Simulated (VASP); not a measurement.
Level of theory: PBEsol GGA, VASP's PBE PAW potentials (set 64) (plane waves; VASP).

VASP ran on this input.

**KPOINTS**
```
Automatic mesh
0
Gamma
14 14 14
0 0 0
```

### INCAR
```
ALGO = Normal
EDIFF = 1E-7
ENCUT = 400
GGA = PS
ISIF = 2
ISMEAR = -5
LASPH = .TRUE.
LCHARG = .TRUE.
LMAXMIX = 4
LORBIT = 11
LREAL = .FALSE.
LWAVE = .FALSE.
NEDOS = 601
NELM = 100
PREC = Accurate
SYSTEM = ScS
```

**POSCAR**
```
ScS
3.6434820
  0.0000000000   0.7071067504   0.7071067504
  0.7071067504   0.0000000000   0.7071067504
  0.7071067504   0.7071067504   0.0000000000
Sc S
1 1
direct
  0.5000000000   0.5000000000   0.5000000000
  0.0000000000   0.0000000000   0.0000000000
```

POTCAR, in this order: Sc_sv S (PBE.64 set). Program: vasp_std.

Output of the run:

File OSZICAR:
```
       N       E                     dE             d eps       ncg     rms          rms(c)
DAV:   1     0.155380227190E+03    0.15538E+03   -0.73785E+03  2536   0.114E+03
DAV:   2    -0.644185909059E+01   -0.16182E+03   -0.15776E+03  2852   0.440E+02
DAV:   3    -0.161019565694E+02   -0.96601E+01   -0.94645E+01  3936   0.100E+02
DAV:   4    -0.163701307528E+02   -0.26817E+00   -0.26595E+00  3708   0.127E+01
DAV:   5    -0.163770288772E+02   -0.68981E-02   -0.67627E-02  3368   0.196E+00    0.102E+01
DAV:   6    -0.150124285880E+02    0.13646E+01   -0.48760E+00  4084   0.287E+01    0.479E+00
DAV:   7    -0.149755081945E+02    0.36920E-01   -0.22075E-01  4224   0.506E+00    0.256E+00
DAV:   8    -0.149667241111E+02    0.87841E-02   -0.43429E-02  3900   0.223E+00    0.630E-01
DAV:   9    -0.149651231353E+02    0.16010E-02   -0.48815E-03  4084   0.866E-01    0.326E-01
DAV:  10    -0.149651310513E+02   -0.79160E-05   -0.31119E-04  3352   0.179E-01    0.743E-02
DAV:  11    -0.149650477212E+02    0.83330E-04   -0.72508E-04  4100   0.351E-01    0.173E-02
DAV:  12    -0.149650441717E+02    0.35495E-05   -0.36210E-05  4104   0.742E-02    0.779E-03
DAV:  13    -0.149650441171E+02    0.54563E-07   -0.81756E-07  3116   0.731E-03
   1 F= -.14965044E+02 E0= -.14965044E+02  d E =0.000000E+00
```

OUTCAR:
```
------------------------ aborting loop because EDIFF is reached ----------------------------------------
  FORCE on cell =-STRESS in cart. coord.  units (eV):
  Direction    XX          YY          ZZ          XY          YZ          ZX
  --------------------------------------------------------------------------------------
  Total       -0.0098312     -0.0098312     -0.0098312      0.0000000     -0.0000000      0.0000000
  in kB       -0.4605557     -0.4605557     -0.4605557      0.0000000     -0.0000000      0.0000000
  external PRESSURE =      -0.4605557 kB  Pullay stress =       0.0000000 kB
  volume of cell :       34.20
      direct lattice vectors                 reciprocal lattice vectors
     0.000000000  2.576330717  2.576330717    -0.194074463  0.194074463  0.194074463
     2.576330717  0.000000000  2.576330717     0.194074463 -0.194074463  0.194074463
     2.576330717  2.576330717  0.000000000     0.194074463  0.194074463 -0.194074463
  FREE ENERGIE OF THE ION-ELECTRON SYSTEM (eV)
  ---------------------------------------------------
  free  energy   TOTEN  =       -14.9650441171 eV

  energy  without entropy=      -14.9650441171  energy(sigma->0) =      -14.96504412

 total charge

# of ion       s       p       d       tot
------------------------------------------
    1        2.162   6.147   1.216   9.525
    2        1.307   2.472   0.000   3.779
--------------------------------------------------
tot          3.469   8.619   1.216  13.303
```
(Selected blocks of OUTCAR.)

For a metal the tetrahedron method with Blöchl corrections gives inexact stress and forces.

The structure comes from a computed database's ScS entry (Fm-3m); how it stands against other phases isn't given here. It was relaxed first. The electron count is odd and the run is not spin-polarised, which forces a metal.
